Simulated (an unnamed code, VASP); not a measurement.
# KSrBr3: VASP beside the unnamed code

One calculation is typed for both programs; each brings its own data sets. How far apart do they land? The cell is generated by rule, not measured, and may not be a known phase. The cell is taken from a series of runs on this material, whose earlier steps may have relaxed, scaled, displaced or heated it; both programs get it as it stands.

Calculated with the unnamed code; plane waves, with VASP 6.6.1 beside it; PBE.

The structure was built from a prototype and need not be the compound's stable phase.

## (1) Starting point

It takes space group Pm-3m (No. 221, cubic). Conventional cell: a = 5.945 Å, b = 5.945 Å, c = 5.945 Å, α = 90.00°, β = 90.00°, γ = 90.00°. K has 12 Br at 4.20 Å nearest. Nearest to Sr lie 6 Br at 2.97 Å. Nearest to Br lie 2 Sr at 2.97 Å and 4 K at 4.20 Å. Farther neighbours and most contacts between anions are not listed.

Structure file:

```xyz
5
Lattice="5.9450 0.0000 0.0000 0.0000 5.9450 0.0000 0.0000 0.0000 5.9450" Properties=species:S:1:pos:R:3 pbc="T T T"
K     0.0000    0.0000    0.0000
Sr    2.9725    2.9725    2.9725
Br    0.0000    2.9725    2.9725
Br    2.9725    0.0000    2.9725
Br    2.9725    2.9725    0.0000
```

## (2) VASP: zone-centre phonons, PBE

Second derivatives magnify differences that forces hide, and they need a tight electronic threshold.

Lines of VASP's logs that name or quote its potential files are left out.

The input, INCAR:

```
SYSTEM = KSrBr3
PREC = Accurate
ENCUT = 500
EDIFF = 1E-08
NELM = 120
ISMEAR = 0
SIGMA = 0.01
LREAL = .FALSE.
ALGO = Normal
GGA = PE
NBANDS = 26
LORBIT = 11
LWAVE = .FALSE.
LCHARG = .FALSE.
ISIF = 2
IBRION = 8
LEPSILON = .TRUE.
LASPH = .TRUE.
GGA_COMPAT = .FALSE.
EFERMI = MIDGAP
KPAR = 2
```

The input, POSCAR:

```
KSrBr3
1.0
    5.9450342340      0.0000000000      0.0000000000
    0.0000000000      5.9450342340      0.0000000000
    0.0000000000      0.0000000000      5.9450342340
K Sr Br
1 1 3
Direct
    0.0000000000      0.0000000000      0.0000000000
    0.5000000000      0.5000000000      0.5000000000
    0.0000000000      0.5000000000      0.5000000000
    0.5000000000      0.0000000000      0.5000000000
    0.5000000000      0.5000000000      0.0000000000
```

The input, KPOINTS:

```
Automatic mesh
0
Gamma
4 4 4
0 0 0
```

Potentials, in the order of the species: K_sv, Sr_sv and Br (PBE family, release 64).

The run is started by

```
mpirun -np 2 vasp_std
```

Numbers of over 12 decimals in the logs are rounded to 6 here.

The program printed:

```text
[banner, memory and clock lines left out]
running    2 mpi-ranks, on    1 nodes
 distrk:  each k-point on    1 cores,    2 groups
 distr:  one band on    1 cores,    1 groups

 POSCAR found type information on POSCAR K SrBr
 POSCAR found :  3 types and       5 ions
 LDA part: xc-table for (Slater+PW92), standard interpolation
 POSCAR, INCAR and KPOINTS ok, starting setup
 FFT: planning ... GRIDC
 FFT: planning ... GRID_SOFT
 FFT: planning ... GRID
 WAVECAR not read
 entering main loop
       N       E                     dE             d eps       ncg     rms          rms(c)
DAV:   1     0.293048032693E+03    0.29305E+03   -0.16850E+04   520   0.127E+03
DAV:   2     0.908765358566E+01   -0.28396E+03   -0.27953E+03   678   0.282E+02
DAV:   3    -0.168094908862E+02   -0.25897E+02   -0.25850E+02   704   0.817E+01
DAV:   4    -0.177294879407E+02   -0.92000E+00   -0.91864E+00   904   0.136E+01
DAV:   5    -0.177485308039E+02   -0.19043E-01   -0.19042E-01   698   0.129E+00    0.176E+01
DAV:   6    -0.172808017809E+02    0.46773E+00   -0.79235E-01   658   0.336E+00    0.107E+01
DAV:   7    -0.171726391151E+02    0.10816E+00   -0.75157E-01   708   0.365E+00    0.112E+00
DAV:   8    -0.171615071801E+02    0.11132E-01   -0.81611E-02   718   0.121E+00    0.301E-01
DAV:   9    -0.171598637420E+02    0.16434E-02   -0.74889E-03   708   0.584E-01    0.181E-01
DAV:  10    -0.171596851640E+02    0.17858E-03   -0.21752E-03   758   0.255E-01    0.834E-02
DAV:  11    -0.171596753832E+02    0.97807E-05   -0.60625E-04   700   0.139E-01    0.275E-02
DAV:  12    -0.171596902502E+02   -0.14867E-04   -0.75264E-05   756   0.397E-02    0.715E-03
DAV:  13    -0.171596919181E+02   -0.16679E-05   -0.32484E-06   768   0.985E-03    0.530E-03
DAV:  14    -0.171596925660E+02   -0.64796E-06   -0.31327E-07   728   0.324E-03    0.875E-04
DAV:  15    -0.171596926040E+02   -0.37975E-07   -0.15751E-08   656   0.649E-04    0.345E-04
DAV:  16    -0.171596926359E+02   -0.31840E-07   -0.64693E-09   504   0.504E-04    0.831E-05
DAV:  17    -0.171596926506E+02   -0.14700E-07   -0.12137E-09   368   0.226E-04    0.640E-05
DAV:  18    -0.171596926470E+02    0.35880E-08   -0.28030E-10   364   0.828E-05
   1 F= -.17159693E+02 E0= -.17159693E+02  d E =0.000000E+00
 Linear response reoptimize wavefunctions to high precision
DAV:   1    -0.171596926463E+02    0.62209E-09   -0.63254E-11   386   0.481E-05
DAV:   2    -0.171596926464E+02   -0.67303E-10   -0.36885E-11   358   0.249E-05
 Linear response G [H, r] |phi>, progress :
  Direction:   1
       N       E                     dE             d eps       ncg     rms
RMM:   1    -0.142559354312E+03   -0.14256E+03    0.96853E+02  1014   0.122E+02
RMM:   2    -0.139103351738E+03    0.34560E+01   -0.24167E+01   924   0.241E+01
RMM:   3    -0.139694962553E+03   -0.59161E+00   -0.41795E+00  1101   0.665E+00
RMM:   4    -0.139840291870E+03   -0.14533E+00   -0.85262E-01  1145   0.229E+00
RMM:   5    -0.139868528254E+03   -0.28236E-01   -0.19842E-01  1169   0.101E+00
RMM:   6    -0.139873834572E+03   -0.53063E-02   -0.49339E-02  1194   0.464E-01
RMM:   7    -0.139875354882E+03   -0.15203E-02   -0.15080E-02  1210   0.247E-01
RMM:   8    -0.139875735943E+03   -0.38106E-03   -0.22941E-03  1223   0.131E-01
RMM:   9    -0.139875856220E+03   -0.12028E-03   -0.16506E-03  1217   0.754E-02
RMM:  10    -0.139875904627E+03   -0.48408E-04   -0.33844E-03  1198   0.474E-02
RMM:  11    -0.139875909386E+03   -0.47588E-05    0.33018E-03  1153   0.305E-02
RMM:  12    -0.139875914855E+03   -0.54690E-05   -0.29531E-03  1134   0.220E-02
RMM:  13    -0.139875910059E+03    0.47967E-05   -0.23685E-03  1113   0.167E-02
RMM:  14    -0.139875911737E+03   -0.16782E-05   -0.15227E-03  1096   0.134E-02
RMM:  15    -0.139875913640E+03   -0.19034E-05   -0.16090E-04  1071   0.115E-02
RMM:  16    -0.139875914245E+03   -0.60484E-06   -0.12848E-03  1038   0.103E-02
RMM:  17    -0.139875914419E+03   -0.17358E-06   -0.69414E-04  1028   0.954E-03
RMM:  18    -0.139875915221E+03   -0.80284E-06   -0.67600E-04  1015   0.905E-03
RMM:  19    -0.139875914683E+03    0.53888E-06   -0.96496E-04  1016   0.873E-03
RMM:  20    -0.139875915207E+03   -0.52474E-06   -0.84069E-04  1003   0.853E-03
RMM:  21    -0.139875914534E+03    0.67334E-06   -0.89954E-04  1008   0.839E-03
 Linear response G [H, r] |phi>, progress :
  Direction:   2
       N       E                     dE             d eps       ncg     rms
RMM:   1    -0.152857750068E+03   -0.15286E+03    0.86336E+02  1046   0.122E+02
RMM:   2    -0.148441031977E+03    0.44167E+01   -0.26212E+01   921   0.251E+01
RMM:   3    -0.149460374444E+03   -0.10193E+01   -0.69040E+00  1147   0.765E+00
RMM:   4    -0.149685733700E+03   -0.22536E+00   -0.11862E+00  1160   0.256E+00
RMM:   5    -0.149731075704E+03   -0.45342E-01   -0.28665E-01  1207   0.114E+00
RMM:   6    -0.149738571955E+03   -0.74963E-02   -0.62221E-02  1222   0.538E-01
RMM:   7    -0.149740772366E+03   -0.22004E-02   -0.10431E-02  1245   0.275E-01
[...]
Linear response DOF=           4
 Linear response progress:
  Degree of freedom:   1/  4
       N       E                     dE             d eps       ncg     rms          rms(c)
RMM:   1    -0.317228151625E+00   -0.31723E+00    0.14962E-01  1444   0.195E+00
RMM:   2    -0.321687659880E+00   -0.44595E-02   -0.22779E-02  1618   0.449E-01    0.364E-02
[...]
RMM:   6    -0.308764593667E+00   -0.11868E-03   -0.93410E-06  1910   0.991E-03    0.254E-03
RMM:   7    -0.308763218129E+00    0.13755E-05   -0.25474E-06  1954   0.371E-03    0.723E-04
RMM:   8    -0.308766889485E+00   -0.36714E-05   -0.35745E-06  2032   0.175E-03    0.354E-04
RMM:   9    -0.308766200039E+00    0.68945E-06   -0.87327E-06  1913   0.110E-03    0.132E-04
RMM:  10    -0.308766979794E+00   -0.77975E-06   -0.26751E-06  2074   0.680E-04    0.534E-05
RMM:  11    -0.308766846916E+00    0.13288E-06   -0.19378E-08  2155   0.444E-04    0.813E-05
RMM:  12    -0.308766789440E+00    0.57475E-07    0.52062E-07  2086   0.334E-04    0.141E-04
RMM:  13    -0.308766613981E+00    0.17546E-06    0.56805E-07  2017   0.278E-04    0.134E-04
RMM:  14    -0.308766541339E+00    0.72642E-07    0.37468E-07  2081   0.231E-04    0.129E-04
[...]
RMM:  22    -0.308765625390E+00    0.25909E-06    0.14547E-07  2094   0.117E-04    0.402E-05
RMM:  23    -0.308765594354E+00    0.31035E-07    0.12027E-07  1945   0.104E-04    0.385E-05
RMM:  24    -0.308765753445E+00   -0.15909E-06    0.16935E-07  2101   0.103E-04    0.806E-06
RMM:  25    -0.308765763195E+00   -0.97506E-08    0.24322E-07  1813   0.919E-05    0.152E-05
RMM:  26    -0.308765762876E+00    0.31890E-09    0.19947E-07  1567   0.872E-05    0.193E-05
RMM:  27    -0.308765763545E+00   -0.66823E-09    0.17960E-07  1445   0.836E-05    0.229E-05
RMM:  28    -0.308765747846E+00    0.15699E-07    0.17717E-07  1570   0.806E-05    0.220E-05
RMM:  29    -0.308765741609E+00    0.62366E-08    0.16871E-07  1547   0.776E-05    0.231E-05
 first order change of Fermi-energy  -0.11629E-04
 force on displaced ion       2 direction 1 :  -4.342  -0.000   0.000
 Born effective charge ion    2 direction 1 :   2.417   0.000   0.000
 Linear response progress:
  Degree of freedom:   3/  4
       N       E                     dE             d eps       ncg     rms          rms(c)
RMM:   1    -0.153262415155E+00   -0.15326E+00    0.68435E-02  1755   0.128E+00
RMM:   2    -0.151844896839E+00    0.14175E-02   -0.46188E-03  1617   0.201E-01    0.306E-01
RMM:   3    -0.152396003193E+00   -0.55111E-03   -0.11272E-03  1704   0.810E-02    0.177E-01
RMM:   4    -0.153228301967E+00   -0.83230E-03   -0.46503E-04  1669   0.630E-02    0.152E-02
RMM:   5    -0.153102063250E+00    0.12624E-03   -0.10556E-04  1754   0.234E-02    0.156E-02
RMM:   6    -0.153108031342E+00   -0.59681E-05   -0.76362E-05  1910   0.106E-02    0.708E-03
RMM:   7    -0.153125426115E+00   -0.17395E-04   -0.80159E-05  1878   0.414E-03    0.406E-03
RMM:   8    -0.153139757429E+00   -0.14331E-04   -0.55516E-05  1759   0.293E-03    0.830E-04
RMM:   9    -0.153142784316E+00   -0.30269E-05    0.11988E-05  1938   0.118E-03    0.444E-04
RMM:  10    -0.153143901273E+00   -0.11170E-05   -0.80122E-06  1999   0.510E-04    0.124E-04
RMM:  11    -0.153143927104E+00   -0.25831E-07    0.25551E-06  2096   0.239E-04    0.161E-04
RMM:  12    -0.153143921645E+00    0.54592E-08   -0.24899E-06  2072   0.125E-04    0.110E-04
RMM:  13    -0.153144100608E+00   -0.17896E-06   -0.39733E-07  1806   0.106E-04    0.633E-05
RMM:  14    -0.153143976001E+00    0.12461E-06   -0.28150E-07  1983   0.658E-05    0.370E-05
[...]
RMM:  21    -0.153143949097E+00   -0.19877E-08   -0.11951E-07  1366   0.385E-05    0.144E-06
RMM:  22    -0.153143948624E+00    0.47326E-09   -0.12201E-07  1292   0.384E-05    0.105E-06
RMM:  23    -0.153143949614E+00   -0.99030E-09   -0.11203E-07  1337   0.383E-05    0.693E-07
RMM:  24    -0.153143949627E+00   -0.12965E-10   -0.11781E-07  1278   0.382E-05    0.508E-07
RMM:  25    -0.153143949877E+00   -0.24979E-09   -0.11501E-07  1285   0.382E-05    0.280E-07
RMM:  26    -0.153143949998E+00   -0.12146E-09   -0.10992E-07  1252   0.382E-05    0.135E-07
RMM:  27    -0.153143950059E+00   -0.60737E-10   -0.10309E-07  1246   0.382E-05    0.103E-07
RMM:  28    -0.153143950219E+00   -0.16033E-09   -0.10198E-07  1236   0.382E-05    0.710E-08
 first order change of Fermi-energy  -0.41845E-04
 force on displaced ion       3 direction 1 :  -5.450   0.000  -0.000
 Born effective charge ion    3 direction 1 :  -2.015   0.000   0.000
 Linear response progress:
  Degree of freedom:   4/  4
       N       E                     dE             d eps       ncg     rms          rms(c)
RMM:   1    -0.150857151327E+00   -0.15086E+00    0.73118E-02  2539   0.123E+00
RMM:   2    -0.150016510424E+00    0.84064E-03   -0.41547E-03  2351   0.189E-01    0.494E-02
RMM:   3    -0.150358951541E+00   -0.34244E-03   -0.14240E-04  2454   0.364E-02    0.266E-02
RMM:   4    -0.150830884424E+00   -0.47193E-03   -0.93155E-05  2362   0.305E-02    0.842E-03
RMM:   5    -0.150810148804E+00    0.20736E-04   -0.13085E-05  2728   0.889E-03    0.576E-03
RMM:   6    -0.150803072308E+00    0.70765E-05   -0.23914E-06  2544   0.563E-03    0.890E-04
RMM:   7    -0.150814326401E+00   -0.11254E-04    0.28041E-06  2799   0.227E-03    0.702E-04
RMM:   8    -0.150808889202E+00    0.54372E-05    0.13256E-05  2844   0.125E-03    0.203E-04
RMM:   9    -0.150810921227E+00   -0.20320E-05    0.37337E-06  2840   0.692E-04    0.868E-05
RMM:  10    -0.150810067218E+00    0.85401E-06    0.96715E-06  3064   0.346E-04    0.638E-05
RMM:  11    -0.150810293048E+00   -0.22583E-06    0.82104E-07  3171   0.171E-04    0.209E-05
RMM:  12    -0.150810206319E+00    0.86729E-07    0.21721E-06  3132   0.979E-05    0.290E-05
RMM:  13    -0.150810228494E+00   -0.22174E-07    0.17863E-07  3227   0.645E-05    0.938E-06
RMM:  14    -0.150810255189E+00   -0.26696E-07    0.67552E-07  3165   0.471E-05    0.107E-05
RMM:  15    -0.150810262877E+00   -0.76876E-08    0.31848E-07  2936   0.391E-05    0.613E-06
RMM:  16    -0.150810271116E+00   -0.82392E-08    0.36232E-07  2849   0.362E-05    0.356E-06
RMM:  17    -0.150810275747E+00   -0.46305E-08    0.26297E-07  2545   0.344E-05    0.218E-06
RMM:  18    -0.150810277786E+00   -0.20393E-08    0.25813E-07  2492   0.339E-05    0.858E-07
RMM:  19    -0.150810278958E+00   -0.11717E-08    0.24145E-07  2258   0.334E-05    0.263E-07
RMM:  20    -0.150810279124E+00   -0.16656E-09    0.24126E-07  2047   0.332E-05    0.253E-07
RMM:  21    -0.150810279454E+00   -0.32965E-09    0.23304E-07  1993   0.332E-05    0.598E-08
 first order change of Fermi-energy   0.23447E-04
 force on displaced ion       3 direction 2 :   0.000  -0.004   0.000
 Born effective charge ion    3 direction 2 :   0.000  -0.861   0.000
 Born effective charges drift removed
 Linear response finished
```

(Part 1 of 3 ends here.)

[Lines on the potential files, build, host, timing and source positions are cut from VASP's logs without a mark.]

[Logs are printed without paths, hosts, clocks, repeated set-up lines and the standing remarks that a program may print on its own settings, such as how far it seeks lower states.]

[Hosts, paths, dates, database ids (printed as entryN), source tags and the programs' standing remarks are cut or masked in the printed files.]

[VASP runs that did not converge can be left out without a line of their own.]
